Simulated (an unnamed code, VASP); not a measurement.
## NiS2 (1T-NiS2 5 layers, AA) in two plane-wave programs

Aim: how closely do two programs agree when they are given the same cell, functional and k mesh? Of the first pair: The structure shown is the start of the unnamed-code relaxation below; VASP solves that cell, so the two are compared at the walk's first step.

Calculated with the unnamed code; plane waves, with VASP 6.6.1 beside it; PBE with D3(BJ).

## (1) Set-up

The cell holds 15 atoms: 10 S and 5 Ni. Cell: a = 3.350 Å, b = 3.350 Å, c = 75.387 Å, α = 90.0°, β = 90.0°, γ = 120.0°. Vacuum lies along c.

As a file:

```cif
data_structure
_symmetry_space_group_name_H-M 'P 1'
_symmetry_Int_Tables_number 1
_cell_length_a 3.3500
_cell_length_b 3.3500
_cell_length_c 75.3871
_cell_angle_alpha 90.000
_cell_angle_beta 90.000
_cell_angle_gamma 120.000
_cell_volume 732.68
loop_
_atom_site_label
_atom_site_type_symbol
_atom_site_fract_x
_atom_site_fract_y
_atom_site_fract_z
_atom_site_occupancy
S1 S 0.66667 0.33333 0.35285 1
S2 S 0.33333 0.66667 0.37987 1
S3 S 0.66667 0.33333 0.41967 1
S4 S 0.33333 0.66667 0.44669 1
S5 S 0.66667 0.33333 0.48649 1
S6 S 0.33333 0.66667 0.51351 1
S7 S 0.66667 0.33333 0.55331 1
S8 S 0.33333 0.66667 0.58033 1
S9 S 0.66667 0.33333 0.62013 1
S10 S 0.33333 0.66667 0.64715 1
Ni11 Ni 0.00000 0.00000 0.36636 1
Ni12 Ni 0.00000 0.00000 0.43318 1
Ni13 Ni 0.00000 0.00000 0.50000 1
Ni14 Ni 0.00000 0.00000 0.56682 1
Ni15 Ni 0.00000 0.00000 0.63364 1
```

## (2) the unnamed code: relaxation, PBE with D3(BJ)

The unnamed code runs on its default PAW (the set named soft_2) files.

The two programs are compared at the cell with which this relaxation starts, whose forces are those of its first step.

input.yaml reads:

```yaml
crystal:
  lattice:
    - [3.35, 0.0, 0.0]
    - [-1.675, 2.9011851027, 0.0]
    - [0.0, 0.0, 75.3870636915]
  atoms:
    - { symbol: S, position: [0.6666666667, 0.3333333333, 0.3528456833] }
    - { symbol: Ni, position: [0.0, 0.0, 0.3663586963] }
    - { symbol: S, position: [0.3333333333, 0.6666666667, 0.3798717092] }
    - { symbol: S, position: [0.6666666667, 0.3333333333, 0.4196663352] }
    - { symbol: Ni, position: [0.0, 0.0, 0.4331793481] }
    - { symbol: S, position: [0.3333333333, 0.6666666667, 0.4466923611] }
    - { symbol: S, position: [0.6666666667, 0.3333333333, 0.486486987] }
    - { symbol: Ni, position: [0.0, 0.0, 0.5] }
    - { symbol: S, position: [0.3333333333, 0.6666666667, 0.513513013] }
    - { symbol: S, position: [0.6666666667, 0.3333333333, 0.5533076389] }
    - { symbol: Ni, position: [0.0, 0.0, 0.5668206519] }
    - { symbol: S, position: [0.3333333333, 0.6666666667, 0.5803336648] }
    - { symbol: S, position: [0.6666666667, 0.3333333333, 0.6201282908] }
    - { symbol: Ni, position: [0.0, 0.0, 0.6336413037] }
    - { symbol: S, position: [0.3333333333, 0.6666666667, 0.6471543167] }
  periodic: [true, true, false]
kpoints:
  mp_grid: { grid: [12, 12, 1] }
hamiltonian:
  xc: pbe
  dispersion: d3bj
scf:
  occupations: { method: fermi_dirac, width: 0.05 }
  convergence: { dr2_threshold: 1.0e-09 }
relax:
  f_tol: 0.004
  max_steps: 90
  cell: {}
output:
  write_potential: true
  write_density: true
  volumetric_format: npy
```

The run is started by

```sh
dft run input.yaml --threads 4 --pin off --max-ram 8192MiB --backend cpu --events-out ev --progress --plain --runs-dir out
```

Numbers of over 12 decimals in the logs are rounded to 6 here.

Log:

```text
Warning: relax.cell: scf.convergence.dr2_threshold = 1e-9 eV is looser than the 1.44786656848e-10 eV advised for a relaxation that steers and ends on the stress (1e-10 eV for each atom of the cell: 15, times the square of relax.cell.stress_2d_tol = 0.05 N/m over 32.2 Å (the atoms' height at the walk's start and 5 Å past either face), 1.553e-2 GPa, over a crystal's default 0.05). What an SCF threshold leaves in a stress goes as its square root, and in the free energy as the threshold itself, and one threshold admits the most on a small cell: [figures from the program's tests cut] Set scf.convergence.dr2_threshold to 1.44786656848e-10 eV or tighter. [rest of the remark cut]
Engine: dft, aarch64-unknown-linux-gnu
Pseudopotentials: kind: paw
Pseudopotential: S, paw, valence charge 6, recommended cutoff 420 eV (normal), S.paw
Pseudopotential: Ni, paw, valence charge 18, recommended cutoff 420 eV (normal), Ni.paw
Functional definition: PBE
  parameter kappa = 0.804
  parameter beta = 0.066725
  exchange = pbe_x(kappa = kappa, mu = beta*pi^2/3)
  correlation = pbe_c(beta = beta)
Crystal: 15 atoms, lattice volume = 732.685 Å³
Basis set: ecut = 420 eV, 14507 PW (Γ), exchange–correlation on 48×48×1024 points (8 copies of the dense FFT grid, shifted against one another)
Bands: 90, of which v1, the nominal top of the filled ones, is band 75 counted from 1 (74 counted from 0)
Symmetry: 12 space group operations
Space group: P-3m1 (ITA 164), of the structure as read, at distance tolerance 9.0e-5 Å
k-points: 19 of 144
Non-local potential: S, projectors of the file, l = 0: 2, l = 1: 2, l = 2: 2
Non-local potential: Ni, projectors of the file, l = 0: 3, l = 1: 2, l = 2: 3, l = 3: 1
PAW form: soft (Blöchl's): semilocal exchange-correlation on the pseudo side does not see the compensation charge
PAW one-centre angular grid: S, 110 points (default); XC on 64 Gauss nodes
PAW one-centre angular grid: Ni, 590 points (default); XC on 64 Gauss nodes
Initial density: superposition of atomic densities (neutral atoms: chi_scale 0, normalization atom), corrected by the library's trained network
Initial wavefunctions: pseudopotential atomic-orbital guess
Functional: x = pbe(κ = 0.804, μ = 0.219515), c = pbe(β = 0.066725)
SCF iter   1: F=—  HF=-38226.225312 eV  |F-HF|=—  |Δ(HF+E_count)|=         —  Δρ=3.28e-3  dr2=3.79e-1  ethr=1.77e-3  ⟨swp⟩=16.1  Hψ=11638  notcnv=0  defer=10
preconditioner: auto → LDOS  [metal: Δε(μ)=0.041 eV  Ē_g=8.126 eV  σ=0.050 eV  W_gap=0.20  n_scr=50 (ndim 8)  ℏωp=14.4 eV  f_vac=0.662  D(μ)=4.49/eV (n_scr^D=24)  β→1.0]
SCF iter   2: F=—  HF=-38226.227005 eV  |F-HF|=—  |Δ(HF+E_count)|=   1.69e-3  Δρ=3.71e-3  dr2=8.81e-2  ethr=2.52e-4  ⟨swp⟩=3.9  Hψ=3186  notcnv=0  defer=19
SCF iter   3: F=—  HF=-38226.223905 eV  |F-HF|=—  |Δ(HF+E_count)|=   3.10e-3  Δρ=2.17e-3  dr2=3.33e-2  ethr=5.87e-5  ⟨swp⟩=2.9  Hψ=3408  notcnv=0  defer=19
SCF iter   4: F=—  HF=-38226.222125 eV  |F-HF|=—  |Δ(HF+E_count)|=   1.78e-3  Δρ=5.40e-4  dr2=3.91e-3  ethr=2.22e-5  ⟨swp⟩=2.9  Hψ=2726  notcnv=0  defer=20
SCF iter   5: F=—  HF=-38226.222100 eV  |F-HF|=—  |Δ(HF+E_count)|=   2.47e-5  Δρ=9.90e-5  dr2=3.21e-4  ethr=2.61e-6  ⟨swp⟩=2.2  Hψ=2489  notcnv=0  defer=19
SCF iter   6: F=—  HF=-38226.222175 eV  |F-HF|=—  |Δ(HF+E_count)|=   7.48e-5  Δρ=5.31e-5  dr2=2.19e-5  ethr=2.14e-7  ⟨swp⟩=3.6  Hψ=3752  notcnv=0  defer=19
SCF iter   7: F=—  HF=-38226.221933 eV  |F-HF|=—  |Δ(HF+E_count)|=   2.42e-4  Δρ=2.57e-5  dr2=6.54e-6  ethr=1.46e-8  ⟨swp⟩=2.6  Hψ=3060  notcnv=0  defer=19
SCF iter   8: F=—  HF=-38226.221921 eV  |F-HF|=—  |Δ(HF+E_count)|=   1.17e-5  Δρ=9.23e-6  dr2=8.24e-7  ethr=4.36e-9  ⟨swp⟩=2.2  Hψ=2530  notcnv=0  defer=19
SCF iter   9: F=—  HF=-38226.221922 eV  |F-HF|=—  |Δ(HF+E_count)|=   3.66e-7  Δρ=3.40e-6  dr2=2.01e-7  ethr=5.50e-10  ⟨swp⟩=2.9  Hψ=3082  notcnv=0  defer=19
SCF iter  10: F=—  HF=-38226.221922 eV  |F-HF|=—  |Δ(HF+E_count)|=   4.36e-7  Δρ=1.33e-6  dr2=2.96e-8  ethr=1.34e-10  ⟨swp⟩=2.3  Hψ=2753  notcnv=0  defer=19
SCF iter  11: F=—  HF=-38226.221922 eV  |F-HF|=—  |Δ(HF+E_count)|=   6.10e-8  Δρ=8.29e-7  dr2=6.38e-9  ethr=1.97e-11  ⟨swp⟩=2.5  Hψ=2676  notcnv=0  defer=19
SCF iter  12: F=-38226.221922 eV  HF=-38226.221922 eV  |F-HF|=8.16e-9  |Δ(HF+E_count)|=   1.92e-8  Δρ=1.15e-7  dr2=2.01e-10  ethr=1.00e-12  ⟨swp⟩=8.9  Hψ=14181  notcnv=0
SCF 1 converged in 12 iterations: F = -38226.221922 eV  dr2 = 2.01e-10
[...]
SCF converged after 6 iterations
Free energy (F): -38227.963048 eV
Harris-Foulkes:  -38227.963048 eV  (|F-HF|=1.12e-8)
Internal energy: -38227.903344 eV  (E = F + TS)
E sigma→0 (E₀):  -38227.933196 eV
Entropy (-TS):   -0.059704 eV (-3.980 meV/atom)
Fermi energy:    -5.528105 eV
--- Per-component energies (eV) ---
  E_band       = -4383.280174
  E_kinetic    = 2476.866028
  E_local      = -2425095.482905  (includes V_loc(G=0)·N_el)
  E_nonlocal   = 3447.054531
  E_hartree    = 1209428.976102
  E_xc         = -1397.102901
  E_vxc        = -1424.603971  (∫ρ·V_xc dr)
  E_paw        = -14134.659285  (= ΣΔE_a)
  E_vpaw       = -2645.065488  (= ΣTr[D̂ρ^β])
  E_aug_tail   = 0.002537  (compensation charges beyond the density's cutoff)
  E_ewald      = 1187051.946353
  E_disp       = -5.503805  (pairwise vdW)
  E_smearing   = -0.059704  (= −TS)
  E_closure    = 0.000000  (closes the sum)
  Σ components = -38227.963048   (vs F -38227.963048, Δ=0.00e0)
--- Forces (eV/Å), atoms counted from 1 ---
  atom   1  S      0.00000000     0.00000000    -0.00003595
  atom   2  Ni     0.00000000     0.00000000    -0.00009233
  atom   3  S     -0.00000000    -0.00000000    -0.00119142
  atom   4  S      0.00000000     0.00000000     0.00233413
  atom   5  Ni     0.00000000     0.00000000     0.00057858
  atom   6  S     -0.00000000    -0.00000000     0.00032366
  atom   7  S      0.00000000     0.00000000     0.00165535
  atom   8  Ni     0.00000000     0.00000000     0.00000000
  atom   9  S     -0.00000000     0.00000000    -0.00165535
  atom  10  S      0.00000000     0.00000000    -0.00032366
  atom  11  Ni    -0.00000000    -0.00000000    -0.00057858
  atom  12  S     -0.00000000    -0.00000000    -0.00233413
  atom  13  S      0.00000000     0.00000000     0.00119142
  atom  14  Ni    -0.00000000    -0.00000000     0.00009233
  atom  15  S     -0.00000000    -0.00000000     0.00003595
  max |Σ_I F_I| component: 4.48e-18 eV/Å
--- 2D stress c σ (N/m, compression-positive) ---
       -0.034631      -0.000000       0.000000
       -0.000000      -0.034631       0.000000
        0.000000       0.000000      -0.000000
  P = ½ c Tr σ = -0.0346 N/m
--- Band table (eV; the first three rows and the last of 19) ---
  k-point 0: bands = [... 71 lower, -5.9576, -5.3630, -4.7110, -4.6016, -4.6016, -4.3839, -4.3839, -4.1866, ... 11 higher]
  k-point 1: bands = [... 71 lower, -5.5593, -5.2527, -5.1129, -4.8182, -4.6972, -4.5033, -4.4502, -4.3812, ... 11 higher]
  k-point 2: bands = [... 71 lower, -6.1741, -5.9165, -5.5817, -5.2051, -4.8888, -4.8663, -4.7275, -4.6069, ... 11 higher]
  k-point 18: bands = [... 71 lower, -7.2297, -7.2297, -7.1075, -7.1075, -5.6792, -5.6792, -5.3007, -5.3007, ... 11 higher]
  the weakly bound empty levels are not read free of the cell's end (no_gap_told)
--- Relaxed structure (10 steps of the walk, 10 accepted, 1 SCFs on fresh bases) ---
  F+E_penalty+E_count = -38227.96304821 eV   max|allowed force component| = 2.334e-3 eV/Å   (the final SCF, on the basis selected at the relaxed cell)
  cell:  # Å, volume = 736.4035 Å³
    - [3.358491, 0, 0]
    - [-1.679246, 2.908539, 0]
    - [0, 0, 75.3870636915]
  atoms:
    - { symbol: S, position: [0.666667, 0.333333, 0.366369] }
    - { symbol: Ni, position: [0, 0, 0.381918] }
    - { symbol: S, position: [0.333333, 0.666667, 0.397038] }
    - { symbol: S, position: [0.666667, 0.333333, 0.425693] }
    - { symbol: Ni, position: [0, 0, 0.440952] }
    - { symbol: S, position: [0.333333, 0.666667, 0.456318] }
    - { symbol: S, position: [0.666667, 0.333333, 0.484665] }
    - { symbol: Ni, position: [0, 0, 0.500000] }
    - { symbol: S, position: [0.333333, 0.666667, 0.515335] }
    - { symbol: S, position: [0.666667, 0.333333, 0.543682] }
    - { symbol: Ni, position: [0, 0, 0.559048] }
    - { symbol: S, position: [0.333333, 0.666667, 0.574307] }
    - { symbol: S, position: [0.666667, 0.333333, 0.602962] }
    - { symbol: Ni, position: [0, 0, 0.618082] }
    - { symbol: S, position: [0.333333, 0.666667, 0.633631] }
```

The job ended after 5 min (4 threads of Arm Neoverse V1, shared host; peak memory 2.3 GiB).

The column dr2 measures how far the density is from self-consistency, as an energy; F and HF (Harris–Foulkes) agree once it is small.

[end of part 1 of 2]

[Lines on the potential files, build, host, timing and source positions are cut from VASP's logs without a mark.]

[Logs are printed without paths, hosts, clocks, repeated set-up lines and the standing remarks that a program may print on its own settings, such as how far it seeks lower states.]

[Hosts, paths, dates, database ids (printed as entryN), source tags and the programs' standing remarks are cut or masked in the printed files.]

[VASP runs that did not converge can be left out without a line of their own.]
